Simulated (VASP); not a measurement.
These are PBEsol GGA, VASP's PBE PAW potentials (set 64) (plane waves; VASP 6.6.1) values and carry that method's errors.

VASP ran on this input.

File KPOINTS:
```
Regular mesh
0
gamma
 7 7 7
```

POSCAR:
```
CsBr
1.0
  3.5881352713   0.0000000000   0.0000000000
  0.0000000000   3.5881352713   0.0000000000
  0.0000000000   0.0000000000   3.5881352713
Cs Br
1 1
Cartesian
  0.0000000000   0.0000000000   0.0000000000
  1.7940676357   1.7940676357   1.7940676357
```

### INCAR
```
ALGO  =  Normal
EDIFF  =  1E-6
EDIFFG  =  -0.02
ENCUT  =  500
GGA  =  PS
IBRION  =  2
ISIF  =  3
ISMEAR  =  0
LASPH  =  .TRUE.
LCHARG  =  .FALSE.
LMAXMIX  =  4
LREAL  =  .FALSE.
LWAVE  =  .FALSE.
NELM  =  100
NSW  =  40
PREC  =  Accurate
PSTRESS  =  300
SIGMA  =  0.05
SYSTEM  =  CsBr
```

POTCAR, in this order: Cs_sv Br (PBE.64 set). Program: vasp_std.

Unless said otherwise, spin-orbit coupling is left out, though it shifts the bands of the heavy elements here.

**Question.** Predict the energy per atom (σ→0), band gap (on the k-mesh).

**Answer.** 
| Item | Result |
|---|---|
| energy per atom (σ→0) | -2.318 eV/atom |
| band gap (on the k-mesh) | 2.85 eV |

File OSZICAR:
```
...
DAV:   7    -0.463724642139E+01    0.32166E-01   -0.16849E-01   560   0.279E+00    0.691E-01
DAV:   8    -0.463701110962E+01    0.23531E-03   -0.15090E-02   532   0.949E-01    0.700E-02
DAV:   9    -0.463682813882E+01    0.18297E-03   -0.49475E-04   572   0.197E-01    0.324E-02
DAV:  10    -0.463683039318E+01   -0.22544E-05   -0.19209E-04   572   0.909E-02    0.243E-02
DAV:  11    -0.463682533317E+01    0.50600E-05   -0.47811E-05   524   0.511E-02    0.553E-03
DAV:  12    -0.463682429770E+01    0.10355E-05   -0.29991E-06   544   0.156E-02    0.200E-03
DAV:  13    -0.463682421978E+01    0.77920E-07   -0.15602E-06   408   0.827E-03
   1 F= 0.40131954E+01 E0= 0.40131954E+01  d E =0.401320E+01
```

The compound is CsBr in the CsCl type structure. It was relaxed first under an external pressure of 30 GPa. Since PSTRESS is set, F and E0 in the last line of OSZICAR include the pressure–volume term: they are the cell's enthalpy, not the energy asked for, which the DAV lines give per cell.
